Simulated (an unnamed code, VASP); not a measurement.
# AlN in two plane-wave programs

One calculation is typed for both programs; each brings its own data sets. How far apart do they land? The cell is taken from a series of runs on this material, whose earlier steps may have relaxed, scaled, displaced or heated it; both programs get it as it stands.

Method: plane waves, with VASP 6.6.1 beside it; HSE06, in unnamed-code development build.

**1. The structure**

The cell holds 2 atoms: 1 Al and 1 N. Cell: a = 3.127 Å, b = 3.127 Å, c = 23.200 Å, α = 90.0°, β = 90.0°, γ = 120.0°. Vacuum lies along c.

**2. VASP: single point, HSE06**

A single point takes one fixed geometry, so differences don't come from the geometry; what else differs is listed under the comparison.

Lines of VASP's logs that name or quote its potential files are left out.

The run reads the wave functions of an earlier VASP run, which isn't shown here.

Input file INCAR:

```
SYSTEM = AlN
PREC = Accurate
ENCUT = 520
EDIFF = 1E-06
NELM = 100
ISMEAR = 0
SIGMA = 0.01
LREAL = .FALSE.
ALGO = Normal
LHFCALC = .TRUE.
AEXX = 0.25
GGA = PE
HFSCREEN = 0.208
LASPH = .TRUE.
NBANDS = 10
PRECFOCK = Fast
LORBIT = 11
LWAVE = .FALSE.
LCHARG = .FALSE.
KPAR = 4
ISIF = 2
LDIPOL = .TRUE.
IDIPOL = 3
DIPOL = 0.5 0.5 0.5
LVHAR = .TRUE.
```

Input file POSCAR:

```
AlN
1.0
    3.1266414439      0.0000000000      0.0000000000
   -1.5633207219      2.7077509189      0.0000000000
    0.0000000000      0.0000000000     23.2000000000
Al N
1 1
Direct
    0.3333333333      0.6666666667      0.5000000681
    0.6666666667      0.3333333333      0.4999999319
```

Input file KPOINTS:

```
Automatic mesh
0
Gamma
6 6 1
0 0 0
```

The projector-augmented-wave data sets are Al and N (PBE family, release 64).

Launch:

```console
$ mpirun -np 4 vasp_std
```

Numbers of over 12 decimals in the logs are rounded to 6 here.

Output:

```text
[banner, memory and clock lines left out]
running    4 mpi-ranks, on    1 nodes
 distrk:  each k-point on    1 cores,    4 groups
 distr:  one band on    1 cores,    1 groups

 POSCAR found type information on POSCAR AlN
 POSCAR found :  2 types and       2 ions
 LDA part: xc-table for (Slater+PW92), standard interpolation
 found WAVECAR, reading the header
 POSCAR, INCAR and KPOINTS ok, starting setup
 FFT: planning ... GRIDC
 FFT: planning ... GRID_SOFT
 FFT: planning ... GRID
 reading WAVECAR
 the WAVECAR file was read successfully
 initial charge from wavefunction
 entering main loop
       N       E                     dE             d eps       ncg     rms          rms(c)
DAV:   1    -0.163268399903E+02   -0.16327E+02   -0.58607E-01   178   0.471E+00    0.910E+00
DAV:   2    -0.163296422158E+02   -0.28022E-02   -0.85989E-03   206   0.836E-01    0.609E+00
DAV:   3    -0.163286676625E+02    0.97455E-03   -0.68919E-04   208   0.145E-01    0.370E+00
DAV:   4    -0.163283337398E+02    0.33392E-03   -0.16636E-04   206   0.709E-02    0.216E+00
DAV:   5    -0.163282014895E+02    0.13225E-03   -0.37684E-05   214   0.485E-02    0.125E+00
DAV:   6    -0.163281487596E+02    0.52730E-04   -0.15624E-05   222   0.317E-02    0.724E-01
DAV:   7    -0.163281270081E+02    0.21751E-04   -0.67325E-06   208   0.183E-02    0.416E-01
DAV:   8    -0.163281185977E+02    0.84105E-05   -0.32011E-06   186   0.111E-02    0.240E-01
DAV:   9    -0.163281165372E+02    0.20604E-05   -0.15408E-06   180   0.728E-03    0.138E-01
DAV:  10    -0.163281174508E+02   -0.91355E-06   -0.76684E-07   182   0.501E-03
   1 F= -.16328117E+02 E0= -.16328117E+02  d E =-.366833E-75
```

From OUTCAR (step 2):

```text
ion  position               nearest neighbor table
   1  0.333  0.667  0.500-   2 1.81   2 1.81   2 1.81
   2  0.667  0.333  0.500-   1 1.81   1 1.81   1 1.81

  LATTYP: Found a hexagonal cell.
 ALAT       =     3.1266414439
 C/A-ratio  =     7.4201025018

 Subroutine GETGRP returns: Found 12 space group operations
 (whereof 12 operations were pure point group operations)

The static configuration has the point symmetry D_3h.

 Found      7 irreducible k-points:

   k-points           NKPTS =      7   k-points in BZ     NKDIM =     36   number of bands    NBANDS=     10

   dimension x,y,z NGX =    24 NGY =   24 NGZ =  180
   dimension x,y,z NGXF=    48 NGYF=   48 NGZF=  360

   ENCUT  =  520.0 eV  38.22 Ry    6.18 a.u.   5.81  5.81 43.14*2*pi/ulx,y,z

   NELECT =       8.0000    total number of electrons

 k-points in reciprocal lattice and weights: Automatic mesh
   0.00000000  0.00000000  0.00000000       0.028
   0.16666667  0.00000000  0.00000000       0.167
   0.33333333  0.00000000  0.00000000       0.167
   0.50000000 -0.00000000  0.00000000       0.083
   0.16666667  0.16666667  0.00000000       0.167
   0.33333333  0.16666667  0.00000000       0.333
   0.33333333  0.33333333  0.00000000       0.056

  exchange ACFDT corr.  =         0.00000000  see jH, gK, PRB 81, 115126

 dipolmoment           0.000000      0.000000     -0.000004 electrons x Angstroem

 average (electrostatic) potential at core
       1 -78.0128       2 -64.9252

 E-fermi :  -4.7683

 k-point     1 :       0.0000    0.0000    0.0000
  band No.  band energies     occupation
      1     -20.0163      2.00000
      2      -7.3162      2.00000
      3      -5.7056      2.00000
      4      -5.7056      2.00000
      5      -0.8821      0.00000
      6       0.7391      0.00000
      7       0.9763      0.00000
      8       1.6421      0.00000
      9       1.6655      0.00000
    ...

 k-point     2 :       0.1667    0.0000    0.0000
  band No.  band energies     occupation
      1     -19.7074      2.00000
      2      -7.0483      2.00000
      3      -6.9116      2.00000
      4      -5.9331      2.00000
      5      -0.0439      0.00000
      6       1.2305      0.00000
      7       1.5633      0.00000
      8       2.1598      0.00000
      9       2.2756      0.00000
    ...

 k-point     3 :       0.3333    0.0000    0.0000
  band No.  band energies     occupation
      1     -18.9809      2.00000
      2      -9.1812      2.00000
      3      -6.3440      2.00000
      4      -5.8993      2.00000
      5       1.5970      0.00000
      6       2.0466      0.00000
      7       3.2512      0.00000
      8       3.4674      0.00000
      9       3.8447      0.00000
    ...

  Total       -0.9418916     -0.9418916      0.0133521     -0.0000000      0.0000000     -0.0000000
  in kB       -7.6831040     -7.6831040      0.1089142     -0.0000000      0.0000000     -0.0000000
  external PRESSURE =      -5.0857646 kB  Pullay stress =       0.0000000 kB

  energy-cutoff  :      520.00
  volume of cell :      196.42
      direct lattice vectors                 reciprocal lattice vectors
     3.126641444  0.000000000  0.000000000     0.319832004  0.184655094  0.000000000
    -1.563320722  2.707750919  0.000000000     0.000000000  0.369310188  0.000000000
     0.000000000  0.000000000 23.200000000     0.000000000  0.000000000  0.043103448

 POSITION                                       TOTAL-FORCE (eV/Angst)
 -----------------------------------------------------------------------------------
     -0.00000      1.80517     11.60000        -0.000000      0.000000      0.000000
      1.56332      0.90258     11.60000         0.000000     -0.000000      0.000000
 -----------------------------------------------------------------------------------
    total drift:                               -0.000001      0.000000      0.000462

  FREE ENERGIE OF THE ION-ELECTRON SYSTEM (eV)
  ---------------------------------------------------
  free  energy   TOTEN  =       -16.3281174508 eV

  energy  without entropy=      -16.3281174508  energy(sigma->0) =      -16.32811745

 vacuum level on the upper side and lower side of the slab         1.214         1.214

 total charge
# of ion       s       p       d       tot
------------------------------------------
    1        0.449   0.460   0.000   0.909
    2        1.226   2.618   0.000   3.844
--------------------------------------------------
tot          1.675   3.078   0.000   4.753

[... 3 further parts left out ...]
```

The k-mesh is coarse for exact exchange; levels may shift by about 0.1 eV on a finer one.

**3. The unnamed code: single point, HSE06**

The unnamed code runs on its PAW soft_1 files.

The same cell, functional and mesh now go to the unnamed code, which takes its cutoff from its data sets.

Input file input.yaml:

```yaml
crystal:
  lattice:
    - [3.1266414439, 0.0, 0.0]
    - [-1.5633207219, 2.7077509189, 0.0]
    - [0.0, 0.0, 23.2]
  atoms:
    - { symbol: Al, position: [0.3333333333, 0.6666666667, 0.5000000681] }
    - { symbol: "N", position: [0.6666666667, 0.3333333333, 0.4999999319] }
  periodic: [true, true, false]
kpoints:
  mp_grid: { grid: [6, 6, 1] }
  band_path:
    path: [[0.0, 0.0, 0.0], [0.5, 0.0, 0.0], [0.3333333333, 0.3333333333, 0.0]]
    npoints: 1
hamiltonian:
  xc: hse06
  pseudopotentials: { kind: paw, paw: { folder: soft_1 } }
scf:
  occupations: { method: fixed }
  n_bands: 8
output:
  eigenvalues: true
  write_density: true
  write_potential: true
  elf: true
  volumetric_format: npy
```

Launch:

```console
$ dft run input.yaml --threads 4 --pin off --max-ram 17510MiB --backend cpu --events-out ev --progress --plain --runs-dir out
```

Output:

```text
Warning: the atoms were moved onto the symmetric positions of the space group found under crystal.symmetry.tolerance 1.0e-5 (fractional; no operation is sought that the atoms, as they stand in a round, miss by more than twice it, and no atom is moved by as much as it), and the run uses the moved positions. Before a round's move an operation carried an atom to 3.16e-6 Å from where it should land, the largest such dist [...]
Engine: dft (development build), aarch64-unknown-linux-gnu
Pseudopotentials: kind: paw
Pseudopotential: Al, paw, valence charge 3, recommended cutoff 420 eV (normal), soft_1/Al.paw
Pseudopotential: N, paw, valence charge 5, recommended cutoff 420 eV (normal), soft_1/N.paw
Functional definition: HSE06
  parameter a = 0.25
  parameter omega = 0.11/bohr
  exchange = pbe_x - a*pbe_x_sr(omega) + a*exact_x_sr(omega)
  correlation = pbe_c
davidson cushion auto → on  (no smearing: the cushion is to keep the highest requested band from converging to the state above it; pin scf.eigensolver.cushion to override)
Crystal: 2 atoms, lattice volume = 196.415 Å³
Basis set: ecut = 420 eV, 3809 PW (Γ)
Bands: 8, of which v1, the nominal top of the filled ones, is band 4 counted from 1 (3 counted from 0)
Symmetry: 12 space group operations
Space group: P-6m2 (ITA 187), of the structure as read, at distance tolerance 5.8e-5 Å
k-points: 7 of 36 (time reversal used)
Non-local potential: Al, projectors of the file, l = 0: 2, l = 1: 2, l = 2: 1
Non-local potential: N, projectors of the file, l = 0: 2, l = 1: 2, l = 2: 1
PAW form: soft (Blöchl's): semilocal exchange-correlation on the pseudo side does not see the compensation charge
PAW frozen core: Al, regenerated for the run's functional, and the local potential with it (the file was generated under x = pbe(κ = 0.804, μ = 0.219515), c = pbe(β = 0.066725))
PAW frozen core: N, regenerated for the run's functional, and the local potential with it (the file was generated under x = pbe(κ = 0.804, μ = 0.219515), c = pbe(β = 0.066725))
PAW one-centre angular grid: Al, 110 points (default); XC on 64 Gauss nodes
PAW one-centre angular grid: N, 110 points (default); XC on 64 Gauss nodes
Initial density: superposition of atomic densities (neutral atoms: chi_scale 0, normalization atom)
Initial wavefunctions: pseudopotential atomic-orbital guess
[...]
SCF iter   5: F=—  HF=-923.235298 eV  |F-HF|=—  |Δ(HF+E_count)|=   1.07e-2  Δρ=1.60e-3  dr2=7.76e-3  ethr=5.06e-4  ⟨swp⟩=3.1  Hψ=167  notcnv=0
SCF iter   6: F=-923.232561 eV  HF=-923.232601 eV  |F-HF|=4.00e-5  |Δ(HF+E_count)|=   2.70e-3  Δρ=2.28e-4  dr2=5.04e-5  ethr=9.70e-5  ⟨swp⟩=3.9  Hψ=176  notcnv=0
SCF 1 stopped early in 6 iterations: F = -923.232561 eV  dr2 = 5.04e-5
  greatest PAW one-centre occupation: 0.791 electrons in one spin orbital (limit 2), on the N atom at site 1 (counted from 0), in its partial waves of l = 0
Initial density: handed on by an earlier stage of this run
Initial wavefunctions: those handed on with the density
Functional: x = pbe(κ = 0.804, μ = 0.219515) + 0.25 (exact − pbe) at short range (hse, ω = 0.207870 Å⁻¹), c = pbe(β = 0.066725); HSE06 as pw.x's `hse` composes it (authors' and Libxc's form: `xc: wpbeh`)
Exchange kernel: α = 0.2500, screened, ω = 0.2079 Å⁻¹, Wigner–Seitz truncation, v(0) = 1043.9438 eV·Å³, q-mesh 6×6×1, nearest image of the exchange supercell L = 18.76 Å, pair-density grid 18×18×120, without the augmentation charges, whose exchange is taken in its separable form by FFT convolution over the k-point mesh (sized by the pseudopotential files, none under that of scf.exx.ecutfock_ratio: 2, 20×20×160 at the most)
Frozen-core exchange: fock
iter 1 solved again at ethr=8.99e-5 eV; its pass at ethr=1.00e-1 eV (dr2=7.19e-3 eV) is discarded
SCF iter   1: F=—  HF=-923.593353 eV  |F-HF|=—  |Δ(HF+E_count)|=         —  Δρ=1.91e-3  dr2=7.16e-3  ethr=8.99e-5  ⟨swp⟩=7.4  Hψ=413  notcnv=0
preconditioner: auto → none  [insulator: Δε(μ)=4.061 eV  Ē_g=13.127 eV  n_scr=10 (ndim 8)  ℏωp=7.5 eV  f_vac=0.788]
SCF iter   2: F=—  HF=-923.590974 eV  |F-HF|=—  |Δ(HF+E_count)|=   2.38e-3  Δρ=1.17e-3  dr2=1.22e-3  ethr=8.95e-5  ⟨swp⟩=2.6  Hψ=147  notcnv=0
SCF iter   3: F=—  HF=-923.590551 eV  |F-HF|=—  |Δ(HF+E_count)|=   4.23e-4  Δρ=3.12e-4  dr2=2.60e-4  ethr=1.53e-5  ⟨swp⟩=3.1  Hψ=165  notcnv=0
iter 4 solved again at ethr=1.72e-8 eV; its pass at ethr=3.25e-6 eV (dr2=1.38e-6 eV) is discarded
SCF iter   4: F=-923.590466 eV  HF=-923.590466 eV  |F-HF|=1.53e-8  |Δ(HF+E_count)|=   8.57e-5  Δρ=2.60e-5  dr2=8.15e-7  ethr=1.72e-8  ⟨swp⟩=5.3  Hψ=414  notcnv=0  defer=9
eigensolver tolerance schedule: the retry pair's looser diagonalisation over-reported the residual by 0.69 of it (diagonalisation noise at 0.69 of the residual, at the tolerance the schedule requests for it); recorded, not acted on — ethr = c·dr2/N_el stays at c = 1.0e-1
SCF 2 stopped early in 4 iterations: F = -923.590466 eV  dr2 = 8.15e-7
  greatest PAW one-centre occupation: 0.792 electrons in one spin orbital (limit 2), on the N atom at site 1 (counted from 0), in its partial waves of l = 0
hybrid outer 1: dexx = +2.605e-3 eV
Exchange kernel: α = 0.2500, screened, ω = 0.2079 Å⁻¹, Wigner–Seitz truncation, v(0) = 1043.9438 eV·Å³, q-mesh 6×6×1, nearest image of the exchange supercell L = 18.76 Å, pair-density grid 18×18×120, without the augmentation charges, whose exchange is taken in its separable form by FFT convolution over the k-point mesh (sized by the pseudopotential files, none under that of scf.exx.ecutfock_ratio: 2, 20×20×160 at the most)
Frozen-core exchange: fock
SCF iter   1: F=—  HF=-923.593351 eV  |F-HF|=—  |Δ(HF+E_count)|=         —  Δρ=1.90e-4  dr2=8.31e-5  ethr=6.51e-6  ⟨swp⟩=3.6  Hψ=187  notcnv=0
preconditioner: auto → none  [insulator: Δε(μ)=4.021 eV  Ē_g=13.040 eV  n_scr=10 (ndim 8)  ℏωp=7.5 eV  f_vac=0.791]
SCF iter   2: F=—  HF=-923.593334 eV  |F-HF|=—  |Δ(HF+E_count)|=   1.73e-5  Δρ=1.25e-4  dr2=1.49e-5  ethr=1.04e-6  ⟨swp⟩=3.1  Hψ=160  notcnv=0
SCF iter   3: F=—  HF=-923.593331 eV  |F-HF|=—  |Δ(HF+E_count)|=   2.82e-6  Δρ=3.62e-5  dr2=2.95e-6  ethr=1.86e-7  ⟨swp⟩=3.1  Hψ=161  notcnv=0
iter 4 solved again at ethr=4.47e-10 eV; its pass at ethr=3.69e-8 eV (dr2=3.58e-8 eV) is discarded
SCF iter   4: F=-923.593331 eV  HF=-923.593331 eV  |F-HF|=9.24e-9  |Δ(HF+E_count)|=   4.27e-7  Δρ=4.57e-6  dr2=2.61e-8  ethr=4.47e-10  ⟨swp⟩=4.9  Hψ=389  notcnv=0
eigensolver tolerance schedule: the retry pair's looser diagonalisation over-reported the residual by 0.37 of it (diagonalisation noise at 0.38 of the residual, at the tolerance the schedule requests for it); recorded, not acted on — ethr = c·dr2/N_el stays at c = 1.0e-1
SCF 3 converged in 4 iterations: F = -923.593331 eV  dr2 = 2.61e-8
hybrid outer 2: dexx = +2.779e-5 eV
Exchange kernel: α = 0.2500, screened, ω = 0.2079 Å⁻¹, Wigner–Seitz truncation, v(0) = 1043.9438 eV·Å³, q-mesh 6×6×1, nearest image of the exchange supercell L = 18.76 Å, pair-density grid 18×18×120, without the augmentation charges, whose exchange is taken in its separable form by FFT convolution over the k-point mesh (sized by the pseudopotential files, none under that of scf.exx.ecutfock_ratio: 2, 20×20×160 at the most)
Frozen-core exchange: fock
SCF iter   1: F=—  HF=-923.593362 eV  |F-HF|=—  |Δ(HF+E_count)|=         —  Δρ=2.07e-5  dr2=1.22e-6  ethr=6.95e-8  ⟨swp⟩=3.6  Hψ=189  notcnv=0
preconditioner: auto → none  [insulator: Δε(μ)=4.018 eV  Ē_g=13.032 eV  n_scr=10 (ndim 8)  ℏωp=7.5 eV  f_vac=0.791]
SCF iter   2: F=—  HF=-923.593362 eV  |F-HF|=—  |Δ(HF+E_count)|=   2.02e-7  Δρ=1.46e-5  dr2=2.25e-7  ethr=1.53e-8  ⟨swp⟩=3.1  Hψ=170  notcnv=0
SCF iter   3: F=-923.593362 eV  HF=-923.593362 eV  |F-HF|=6.05e-9  |Δ(HF+E_count)|=   3.53e-8  Δρ=4.62e-6  dr2=4.15e-8  ethr=2.82e-9  ⟨swp⟩=3.0  Hψ=156  notcnv=0
SCF 4 converged in 3 iterations: F = -923.593362 eV  dr2 = 4.15e-8
hybrid outer 3: dexx = +3.604e-7 eV, Δε = 1.29e-3 eV (about 1.66e-4 eV left of the loop's levels)
NSCF: frozen V_eff on 3 k-points
WARN: The output density's exchange-correlation potential varies sharply where the density is thin. Do not read a vacuum level from v_tot or v_xc, or from such a field of the output density. On a cell that repeats whose density bears no net charge and no dipole along the vacuum's axis use v_es (v_loc + v_h of the components); under efield.dipole_correction with no amplitude use v_es + v_field, which holds any externa [...]
hybrid SCF converged: 3 outer / 11 inner (+6 warm-up), |dexx| = 3.60e-7 eV, tail = 4.63e-8 eV
Stability not checked: this state was not tested for a lower state beside it, because the functional holds exact exchange (a hybrid, or Hartree-Fock), whose exchange loop this test does not read (fock_operator; see scf.lower_state_search)
Free energy (F): -923.593362 eV
Frozen-core exchange: fock
Harris-Foulkes:  -923.593362 eV  (|F-HF|=6.05e-9)
Internal energy: -923.593362 eV  (E = F + TS)
E sigma→0 (E₀):  -923.593362 eV
Fermi energy:    -6.054747 eV
--- Per-component energies (eV) ---
  E_band       = -89.953178
  E_kinetic    = 153.553830
  E_local      = -3797.655048  (includes V_loc(G=0)·N_el)
  E_nonlocal   = 44.064451
  E_hartree    = 1825.016021
  E_xc         = -79.001103
  E_vxc        = -84.198104  (∫ρ·V_xc dr)
  E_exx        = -17.519565  (= α·E_x^exact, valence–valence)
  E_paw        = -599.018759  (= ΣΔE_a)
  E_vpaw       = -20.708852  (= ΣTr[D̂ρ^β])
  E_aug_tail   = 0.000861  (compensation charges beyond the density's cutoff)
  E_ewald      = 1547.036349
  E_core_change = -0.070399  (= ΣΔE_core)
  E_smearing   = -0.000000  (= −TS)
  E_closure    = 0.000000  (closes the sum)
  Σ components = -923.593362   (vs F -923.593362, Δ=-1.14e-13)
--- Band table (eV; the first three rows and the last of 7) ---
  k-point 0: bands = ["-21.1358", "-8.4619", "-6.8640", "-6.8640", "-2.0375", "-0.2897", "0.2710", "0.7814"]
  k-point 1: bands = ["-20.8302", "-8.1950", "-8.0589", "-7.0858", "-1.1967", "0.1800", "0.8913", "1.2740"]
  k-point 2: bands = ["-20.1126", "-10.3085", "-7.4875", "-7.0513", "0.4431", "0.9094", "2.5060", "2.5584"]
  k-point 6: bands = ["-19.4707", "-10.1952", "-9.9822", "-6.0547", "1.2919", "3.4312", "3.4894", "4.5077"]
  the weakly bound empty levels are not read free of the cell's end (exact_exchange)
fft plans: ranked — 6 lengths (probe disabled); 26 noted on the structural route
```

It took 22 s on 4 threads of Arm Neoverse V1, shared host; peak memory 0.76 GiB.

The column dr2 measures how far the density is from self-consistency, as an energy; F and HF (Harris–Foulkes) agree once it is small.

**4. Side by side**

Known differences besides the potentials themselves: exact exchange at q = 0 is treated differently, which shows on coarse meshes; VASP keeps PBE cores, the unnamed code makes them for the functional; fixed occupations in the unnamed code, narrow Gaussian smearing in VASP; the unnamed code cuts the interaction across the vacuum, VASP repeats the sheet with a dipole correction (LDIPOL); the cutoff is 420 eV in the unnamed code and 520 eV in VASP; VASP takes a coarser grid for exact exchange (PRECFOCK = Fast). Total energies have different zeros and are not compared.

Both answers:

| quantity | unnamed code | VASP | difference |
| --- | --- | --- | --- |
| gap on the k mesh (eV) | 4.017 | 4.015 | +0.002 |

A gap on the mesh is an upper bound, since the band edges may lie between its points. Where the cell holds vacuum, a pressure given here is an average over it and none of the material.

**5. Summary of results**

| Property | Result |
| --- | --- |
| difference in gap on the k mesh (single point, HSE06) | 0.0023 eV |

What this shows: The difference in gap on the k mesh is 0.0023 eV (single point, HSE06), within the 0.08 eV picked in this series as the mark of a large difference. Such differences can come from data sets, numerical settings and the points named under the comparisons, not from the functional's error against experiment.

[Lines on the potential files, build, host, timing and source positions are cut from VASP's logs without a mark.]

[Logs are printed without paths, hosts, clocks, repeated set-up lines and the standing remarks that a program may print on its own settings, such as how far it seeks lower states.]

[Hosts, paths, dates, database ids (printed as entryN), source tags and the programs' standing remarks are cut or masked in the printed files.]

[VASP runs that did not converge can be left out without a line of their own.]
